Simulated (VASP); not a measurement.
## InSb (F-43m): a series in biaxial strain in the (111) plane

How do the elastic response and the band edges of InSb follow biaxial strain in the (111) plane?

Method: PBEsol; plane waves and PAW (In_d, Sb), in the first sound run; inputs show where later runs differ, in VASP 6.6.1.

## Step 1: Starting point

It takes space group F-43m (No. 216, cubic). The conventional cell has a = 6.479 Å, b = 6.479 Å, c = 6.479 Å, α = 90.00°, β = 90.00°, γ = 90.00°. Nearest to In lie 4 Sb at 2.81 Å. Nearest to Sb lie 4 In at 2.81 Å. Farther neighbours are not listed.

Structure file:

```
In Sb
1.0
     0.00000    3.23950    3.23950
     3.23950    0.00000    3.23950
     3.23950    3.23950    0.00000
In Sb
1 1
Direct
  0.00000 0.00000 0.00000
  0.25000 0.25000 0.25000
```

## Step 2: Relax the crystal, PBEsol

The series starts from the cell that this level prefers, so that zero strain is near zero stress.

This step took 2 runs in a row; the last is shown.

Level: PBEsol; plane waves and PAW (In_d, Sb).

Contents of INCAR:

```
SYSTEM = InSb
PREC = Accurate
ENCUT = 450
EDIFF = 1E-07
NELM = 120
ISMEAR = 0
SIGMA = 0.02
LREAL = .FALSE.
ALGO = Normal
GGA = PS
NBANDS = 15
LASPH = .TRUE.
LORBIT = 11
LWAVE = .FALSE.
LCHARG = .FALSE.
KPAR = 16
IBRION = 2
NSW = 40
ISIF = 3
EDIFFG = -0.005
POTIM = 0.4
```

Contents of POSCAR:

```
InSb
1.0
    0.0000000000      3.2608859926      3.2608859926
    3.2608859926      0.0000000000      3.2608859926
    3.2608859926      3.2608859926      0.0000000000
In Sb
1 1
Direct
    0.0000000000      0.0000000000      0.0000000000
    0.2500000000      0.2500000000      0.2500000000
```

Contents of KPOINTS:

```
Automatic mesh
0
Gamma
8 8 8
0 0 0
```

The projector-augmented-wave data sets are In_d and Sb (PBE family, release 64).

On the command line:

```console
$ mpirun -np 16 vasp_std
```

The log of the run:

```text
[banner, memory and clock lines left out]
running   16 mpi-ranks, on    1 nodes
[...]
|                                                                             |
|           W    W    AA    RRRRR   N    N  II  N    N   GGGG   !!!           |
|           W    W   A  A   R    R  NN   N  II  NN   N  G    G  !!!           |
|           W    W  A    A  R    R  N N  N  II  N N  N  G       !!!           |
|           W WW W  AAAAAA  RRRRR   N  N N  II  N  N N  G  GGG   !            |
|           WW  WW  A    A  R   R   N   NN  II  N   NN  G    G                |
|           W    W  A    A  R    R  N    N  II  N    N   GGGG   !!!           |
|                                                                             |
|     For optimal performance we recommend to set                             |
|       NCORE = 2 up to number-of-cores-per-socket                            |
|     NCORE specifies how many cores store one orbital (NPAR=cpu/NCORE).      |
|     This setting can greatly improve the performance of VASP for DFT.       |
[...]
|     You enforced a specific xc type in the INCAR file but a different       |
|     [... a line on the potential file left out ...]
|     I HOPE YOU KNOW WHAT YOU ARE DOING!                                     |
|                                                                             |

 LDA part: xc-table for (Slater+PW92), standard interpolation
 POSCAR, INCAR and KPOINTS ok, starting setup
[...]
entering main loop
       N       E                     dE             d eps       ncg     rms          rms(c)
DAV:   1     0.109302008138E+03    0.10930E+03   -0.73916E+03   870   0.106E+03
DAV:   2    -0.525982121484E+00   -0.10983E+03   -0.10683E+03   919   0.277E+02
DAV:   3    -0.763874222157E+01   -0.71128E+01   -0.70817E+01  1108   0.755E+01
DAV:   4    -0.782722606881E+01   -0.18848E+00   -0.18838E+00  1080   0.143E+01
[...]
DAV:  11    -0.769585218264E+01   -0.21065E-04   -0.36290E-05   975   0.516E-02    0.226E-02
DAV:  12    -0.769585279660E+01   -0.61397E-06   -0.13049E-06  1070   0.963E-03    0.597E-03
DAV:  13    -0.769585275064E+01    0.45963E-07   -0.60730E-07  1024   0.604E-03
   1 F= -.76958528E+01 E0= -.76958226E+01  d E =-.769585E+01
[...]
reached required accuracy - stopping structural energy minimisation
```

Elapsed: 4.2 s, on 16 MPI ranks of Intel Xeon Platinum 8488C (Sapphire Rapids), shared host; peak memory 3.2 GiB.

The logs omit lines about the potential files and the build; timing stands in the text.

OUTCAR, selected parts (step 2):

```text
  Total       -0.0015933     -0.0015933     -0.0015933     -0.0000000      0.0000000     -0.0000000
  in kB       -0.0368094     -0.0368094     -0.0368094     -0.0000000      0.0000000     -0.0000000
  external PRESSURE =      -0.0368094 kB  Pullay stress =       0.0000000 kB

 POSITION                                       TOTAL-FORCE (eV/Angst)
 -----------------------------------------------------------------------------------
      0.00000      0.00000      0.00000        -0.000000     -0.000000      0.000000
      1.63044      1.63044      1.63044         0.000000      0.000000     -0.000000
 -----------------------------------------------------------------------------------
    total drift:                               -0.000000     -0.000000     -0.000000

  FREE ENERGIE OF THE ION-ELECTRON SYSTEM (eV)
  ---------------------------------------------------
  free  energy   TOTEN  =        -7.6958527506 eV

  energy  without entropy=       -7.6957924919  energy(sigma->0) =       -7.69582262

 reached required accuracy - stopping structural energy minimisation

[... 3 further parts left out ...]
[key lines of the parts left out:]
E-fermi :   4.7638
```

Numbers from this step:

* energy(sigma→0) of the program: -7.6958 eV
* stress, compression positive: 0.00 along [111], 0.00 across it (mean), GPa
* volume: 69.348 Å³
* ionic steps: 1

## Step 3: Strain along the normal, PBEsol

One member in full: the plane is strained by -2 %, and the strain along the normal is moved by secant steps until the normal stress is under 0.012 GPa or five steps are spent; the atoms relax at each step.

This step took 4 runs, each at a new trial strain with the atoms of the one before; the last is shown.

Level: PBEsol; plane waves and PAW (In_d, Sb); cell typed or built by script.

Changes to INCAR since step 2:

```diff
@@ -15,7 +15,7 @@
 LCHARG = .FALSE.
-KPAR = 16
-IBRION = 2
-NSW = 40
-ISIF = 3
-EDIFFG = -0.005
-POTIM = 0.4
+KPAR = 4
+IBRION = 1
+NSW = 25
+ISIF = 2
+EDIFFG = -0.004
+POTIM = 0.3
```

Contents of POSCAR:

```
InSb
1.0
    0.0716499520      3.2673182250      3.2673182250
    3.2673182250      0.0716499520      3.2673182250
    3.2673182250      3.2673182250      0.0716499520
In Sb
1 1
Direct
    0.0019164479      0.0019164479      0.0019164479
    0.2480835521      0.2480835521      0.2480835521
```

KPOINTS is that of step 2.

On the command line:

```console
$ mpirun -np 4 vasp_std
```

The log of the run:

```text
[banner, memory and clock lines left out]
running    4 mpi-ranks, on    1 nodes
[...]
[... a notice as in an earlier step ...]

 LDA part: xc-table for (Slater+PW92), standard interpolation
 POSCAR, INCAR and KPOINTS ok, starting setup
[...]
entering main loop
       N       E                     dE             d eps       ncg     rms          rms(c)
DAV:   1     0.107412469571E+03    0.10741E+03   -0.73390E+03  1950   0.106E+03
DAV:   2    -0.109614285470E+01   -0.10851E+03   -0.10531E+03  2174   0.270E+02
DAV:   3    -0.764131579928E+01   -0.65452E+01   -0.64974E+01  2440   0.722E+01
DAV:   4    -0.781937988734E+01   -0.17806E+00   -0.17802E+00  2467   0.141E+01
[...]
DAV:  11    -0.768007140945E+01   -0.20292E-04   -0.34556E-05  2223   0.501E-02    0.234E-02
DAV:  12    -0.768007202666E+01   -0.61721E-06   -0.13333E-06  2469   0.851E-03    0.588E-03
DAV:  13    -0.768007193049E+01    0.96166E-07   -0.54397E-07  2335   0.581E-03
   1 F= -.76800719E+01 E0= -.76800499E+01  d E =-.768007E+01
 BRION: g(F)=  0.392E-06 g(S)=  0.000E+00
 reached required accuracy - stopping structural energy minimisation
```

Run time: 8.4 s. Hardware: 4 MPI ranks; peak memory 0.82 GiB; 29 s of CPU time.

Parts of OUTCAR (step 3):

```text
  Total        0.5234397      0.5234397      0.5234397     -0.2629708     -0.2629708     -0.2629708
  in kB       12.4307262     12.4307262     12.4307262     -6.2450702     -6.2450702     -6.2450702
  external PRESSURE =      12.4307262 kB  Pullay stress =       0.0000000 kB

 POSITION                                       TOTAL-FORCE (eV/Angst)
 -----------------------------------------------------------------------------------
      0.01266      0.01266      0.01266        -0.001502     -0.001502     -0.001502
      1.63891      1.63891      1.63891         0.001502      0.001502      0.001502
 -----------------------------------------------------------------------------------
    total drift:                               -0.000477     -0.000477     -0.000478

  FREE ENERGIE OF THE ION-ELECTRON SYSTEM (eV)
  ---------------------------------------------------
  free  energy   TOTEN  =        -7.6800719305 eV

  energy  without entropy=       -7.6800278532  energy(sigma->0) =       -7.68004989

[... 1 part as in an earlier step ...]

[... 3 further parts left out ...]
[key lines of the parts left out:]
E-fermi :   5.1339
```

Read from the output:

| Quantity | Value |
| --- | --- |
| energy(sigma→0) of the program | -7.6800 eV |
| stress, compression positive | -0.01 along [111], 1.87 across it (mean), GPa |
| ionic steps | 1 |

## Step 4: Band edges, HSE06

Short lines in KPOINTS_OPT sample the zone centre along and across the axis, for masses, and the other valleys.

Level: HSE06; plane waves and PAW (In_d, Sb); cell typed or built by script.

Contents of INCAR:

```
SYSTEM = InSb
PREC = Accurate
ENCUT = 450
EDIFF = 1E-06
NELM = 100
ISMEAR = 0
SIGMA = 0.02
LREAL = .FALSE.
ALGO = Normal
LHFCALC = .TRUE.
AEXX = 0.25
GGA = PE
HFSCREEN = 0.2
LASPH = .TRUE.
NBANDS = 14
PRECFOCK = Fast
LWAVE = .FALSE.
LCHARG = .FALSE.
KPAR = 4
```

POSCAR is that of step 3.

Contents of KPOINTS:

```
Automatic mesh
0
Gamma
4 4 4
0 0 0
```

Contents of KPOINTS_OPT:

```
Line mode
6
Line-mode
Reciprocal
  0.00000000   0.00000000   0.00000000
  0.03035197   0.03035197   0.03035197

  0.00000000   0.00000000   0.00000000
 -0.01798195   0.01798195   0.00000000

  0.31000000   0.31000000   0.00000000
  0.50000000   0.50000000   0.00000000

  0.00000000   0.31000000   0.31000000
  0.00000000   0.50000000   0.50000000

  0.45000000   0.45000000   0.45000000
  0.50000000   0.50000000   0.50000000

  0.45000000   0.00000000   0.00000000
  0.50000000   0.00000000   0.00000000

  0.42500000   0.42500000   0.00000000
  0.42557017   0.45100049   0.02600049

  0.50000000   0.50000000   0.50000000
  0.48201805   0.51798195   0.50000000
```

On the command line:

```console
$ mpirun -np 4 vasp_std
```

The log of the run:

```text
[banner, memory and clock lines left out]
running    4 mpi-ranks, on    1 nodes
[...]
LDA part: xc-table for (Slater+PW92), standard interpolation
 found WAVECAR, reading the header
 POSCAR, INCAR and KPOINTS ok, starting setup
[...]
reading WAVECAR
 the WAVECAR file was read successfully
 initial charge from wavefunction
 entering main loop
       N       E                     dE             d eps       ncg     rms          rms(c)
DAV:   1    -0.833119838566E+01   -0.83312E+01   -0.22589E+00   442   0.143E+01    0.187E+01
DAV:   2    -0.835082215718E+01   -0.19624E-01   -0.64401E-02   444   0.224E+00    0.124E+01
DAV:   3    -0.834906951612E+01    0.17526E-02   -0.59534E-03   574   0.997E-01    0.785E+00
DAV:   4    -0.834831975831E+01    0.74976E-03   -0.49326E-04   462   0.294E-01    0.470E+00
DAV:   5    -0.834810621944E+01    0.21354E-03   -0.18797E-04   444   0.140E-01    0.281E+00
DAV:   6    -0.834805379171E+01    0.52428E-04   -0.44917E-05   442   0.709E-02    0.168E+00
DAV:   7    -0.834804040331E+01    0.13388E-04   -0.99621E-06   430   0.363E-02    0.100E+00
DAV:   8    -0.834803982551E+01    0.57780E-06   -0.35600E-06   424   0.195E-02
   1 F= -.83480398E+01 E0= -.83480398E+01  d E =-.678503E-12
 Start KPOINTS_OPT (optional k-point list driver)
k-point batch [1-13\48]
       N       E                     dE             ncg
DAV:   1     0.633843821660E+03   -0.19284E+02      364
DAV:   2    -0.117635560220E+04   -0.18102E+04      370
DAV:   3    -0.132169161150E+04   -0.14534E+03      460
DAV:   4    -0.133106232184E+04   -0.93707E+01      420
DAV:   5    -0.133124589822E+04   -0.18358E+00      500
DAV:   6    -0.133124964652E+04   -0.37483E-02      482
DAV:   7    -0.133124972060E+04   -0.74086E-04      506
DAV:   8    -0.133124972168E+04   -0.10733E-05      346
DAV:   9    -0.133124972179E+04   -0.11798E-06      230
[...]
k-point batch [40-48\48]
       N       E                     dE             ncg
DAV:   1     0.226155610218E+04   -0.38966E+04      252
DAV:   2     0.108425273264E+04   -0.11773E+04      270
DAV:   3     0.996555357211E+03   -0.87697E+02      318
DAV:   4     0.993651998799E+03   -0.29034E+01      340
DAV:   5     0.993540170303E+03   -0.11183E+00      396
DAV:   6     0.993537819893E+03   -0.23504E-02      372
DAV:   7     0.993537756643E+03   -0.63250E-04      384
DAV:   8     0.993537755800E+03   -0.84261E-06      264
```

Wall time 4 min (4 MPI ranks); peak memory 1.2 GiB; 16 min of CPU time.

Parts of OUTCAR (step 4):

```text
  LATTYP: Found a trigonal (rhomboedric) cell.
 ALAT       =     4.6212412275
 COS(alpha) =     0.5218038188

 Subroutine GETGRP returns: Found  6 space group operations
 (whereof  6 operations were pure point group operations)

The static configuration has the point symmetry C_3v.

 Found     13 irreducible k-points:

   k-points           NKPTS =     13   k-points in BZ     NKDIM =     64   number of bands    NBANDS=     14

   dimension x,y,z NGX =    32 NGY =   32 NGZ =   32
   dimension x,y,z NGXF=    64 NGYF=   64 NGZF=   64

   ENCUT  =  450.0 eV  33.07 Ry    5.75 a.u.   7.99  7.99  7.99*2*pi/ulx,y,z

   NELECT =      18.0000    total number of electrons

  exchange ACFDT corr.  =         0.00000000  see jH, gK, PRB 81, 115126

 E-fermi :   4.9715

 k-point     1 :       0.0000    0.0000    0.0000
  band No.  band energies     occupation
    ...
      5     -11.5304      2.00000
      6      -6.9771      2.00000
      7       4.6012      2.00000
      8       4.8819      2.00000
      9       4.8819      2.00000
     10       5.3961      0.00000
     11       8.3211      0.00000
     12       8.5462      0.00000
     13       8.5462      0.00000
     14      11.4311      0.00000

 k-point     2 :       0.2500    0.0000    0.0000
  band No.  band energies     occupation
    ...
      5     -11.5298      2.00000
      6      -6.3621      2.00000
      7       1.0338      2.00000
      8       4.0137      2.00000
      9       4.2062      2.00000
     10       6.2789      0.00000
     11       9.1392      0.00000
     12       9.2836      0.00000
     13      10.4361      0.00000
     14      12.5170      0.00000

 POSITION                                       TOTAL-FORCE (eV/Angst)
 -----------------------------------------------------------------------------------
      0.01266      0.01266      0.01266        -0.020865     -0.020865     -0.020865
      1.63891      1.63891      1.63891         0.020865      0.020865      0.020865
 -----------------------------------------------------------------------------------
    total drift:                               -0.000423     -0.000377     -0.000478

  FREE ENERGIE OF THE ION-ELECTRON SYSTEM (eV)
  ---------------------------------------------------
  free  energy   TOTEN  =        -8.3480398255 eV

  energy  without entropy=       -8.3480398255  energy(sigma->0) =       -8.34803983

[... 1 part as in an earlier step ...]

[... 7 further parts left out ...]
```

This run gave:

- energy(sigma→0) of the program: -8.3480 eV

## Step 5: The table

Hybrid runs start from orbitals of a short PBEsol run, not shown.

The other members went through these steps as far as the tables show, with the same cutoff and, step by step, the same mesh; 42 runs are not shown. The session took 3.1 core hours (wall time by ranks) on a shared machine.

| in-plane strain (%) | strain along the normal (%) | in-plane stress, tension positive (GPa) | energy above the unstrained row (meV/atom) |
| --- | --- | --- | --- |
| -2.000 | 1.296 | -1.868 | 7.886 |
| -1.500 | 0.961 | -1.381 | 4.374 |
| -1.000 | 0.644 | -0.896 | 1.904 |
| -0.500 | 0.322 | -0.439 | 0.460 |
| 0 | 0.000 | 0.004 | 0.000 |
| 0.500 | -0.349 | 0.413 | 0.417 |
| 1.000 | -0.648 | 0.839 | 1.755 |
| 1.500 | -0.958 | 1.244 | 4.016 |
| 2.000 | -1.233 | 1.644 | 7.159 |

Slopes at zero strain, from cubics through all rows: strain ratio -0.655, stress over strain 86 GPa.

Band edges at HSE06, counted from the valence-band top at Γ, with one row partly withheld:

| in-plane strain (%) | gap (eV) | conduction band at Γ (eV) | Δ or X valley along z (eV) | Δ or X valley along x (eV) | L valley along [111] (eV) | L valley along [-111] (eV) | second valence level below the top (eV) | third valence level below the top (eV) |
| --- | --- | --- | --- | --- | --- | --- | --- | --- |
| -2.000 | 0.514 | 0.514 | 1.655 | 1.655 | 1.438 | 1.026 | 0.000 | 0.281 |
| -1.500 | 0.506 | 0.506 | 1.710 | 1.710 | 1.368 | 1.064 | 0.000 | 0.204 |
| -1.000 | 0.491 | 0.491 | 1.757 | 1.757 | 1.299 | 1.099 | 0.000 | 0.132 |
| -0.500 | 0.472 | 0.472 | 1.796 | 1.796 | 1.230 | 1.132 | 0.000 | 0.063 |
| 0 | 0.449 | 0.449 | 1.826 | 1.826 | 1.162 | 1.162 | 0.000 | 0.000 |
| 0.500 | 0.363 | 0.363 | 1.789 | 1.789 | ? | 1.131 | 0.063 | 0.063 |
| 1.000 | 0.288 | 0.290 | 1.760 | 1.760 | 0.918 | 1.109 | 0.108 | 0.108 |
| 1.500 | 0.225 | 0.241 | 1.738 | 1.738 | 0.822 | 1.099 | 0.137 | 0.137 |
| 2.000 | 0.178 | 0.231 | 1.736 | 1.736 | 0.754 | 1.111 | 0.141 | 0.141 |

Conduction masses, in electron masses:

| in-plane strain (%) | conduction mass at Γ, along the axis | L [111] mass, longitudinal | L [111] mass, transverse along [1-10] |
| --- | --- | --- | --- |
| -2.000 | 0.035 | 1.794 | 0.103 |
| -1.500 | 0.033 | 1.754 | 0.102 |
| -1.000 | 0.031 | 1.738 | 0.102 |
| -0.500 | 0.029 | 1.666 | 0.100 |
| 0 | 0.027 | 1.653 | 0.099 |
| 0.500 | 0.025 | 1.593 | 0.098 |
| 1.000 | 0.022 | 1.602 | 0.097 |
| 1.500 | 0.021 | 1.543 | 0.096 |
| 2.000 | 0.022 | 1.547 | 0.095 |

## Step 6: Working out the slope

The quantity to fit is the splitting of the L valleys ([111] less [-111]) at HSE06: 0.412, 0.304, 0.201, 0.099, 0.000, -0.191, -0.277, -0.357 eV in the rows shown.

A least-squares parabola through the 8 rows shown, with d the strain along the axis less the strain across it, in %: E = 0.002233 d² + 0.1179 d − 2.67e-4 (eV), r.m.s. residual 0.0010 eV.

For the withheld row, d = -0.8493, the fit gives -0.0988 eV.

## Step 7: Prediction against calculation

The calculation gives -0.1017 eV, so the prediction is 0.0029 eV too high, more than twice the residual of the fit.

The splitting is Ξu times 8/9 of d, with d as a fraction, so the linear term gives Ξu = 13.3 eV.

## Step 8: What came out

```json
{"ratio of normal to in-plane strain": "-0.655", "biaxial modulus": "86 GPa", "gap of the unstrained cell, HSE06": "0.45 eV", "shear deformation potential Ξu of the L valleys": "13.3 eV", "error of the predicted row": "2.9 meV"}
```

What this shows: As a check, the curvature of the energy gives 85 GPa for the same modulus (energy per volume = M × strain²), 1 % from the slope of the stress. At HSE06 the lowest conduction valley is Γ throughout, and the gap runs between 0.18 and 0.51 eV. The gap at PBEsol is under 0.05 eV in some or all rows and is left out; the elastic columns come from such cells and can be uneven. Hole masses are left out throughout, since the top bands are degenerate or cross in many series; of conduction masses, those of the Γ, L and (for Si and Ge under (001) strain) Δ valleys are kept where they change by under an eighth between rows. HSE06 ran on a coarser mesh than the semilocal levels. Spin-orbit coupling is left out at HSE06, so the valence splittings there lack it. Δ or X levels are the lowest on their line, refined by a parabola unless they lie at X; the gap is read from all points sampled and can differ from the lowest valley by some meV, or by tens of meV where strain moves the valence top off Γ. Temperature, zero-point motion and excitons are left out.

[Lines on the potential files, build, host, timing and source positions are cut from VASP's logs without a mark.]

[Logs are printed without paths, hosts, clocks, repeated set-up lines and the standing remarks that a program may print on its own settings, such as how far it seeks lower states.]

[Hosts, paths, dates, database ids (printed as entryN), source tags and the programs' standing remarks are cut or masked in the printed files.]

[In band tables of VASP the shares of atoms and orbitals are scaled to a sum of 1 inside the atoms' spheres.]
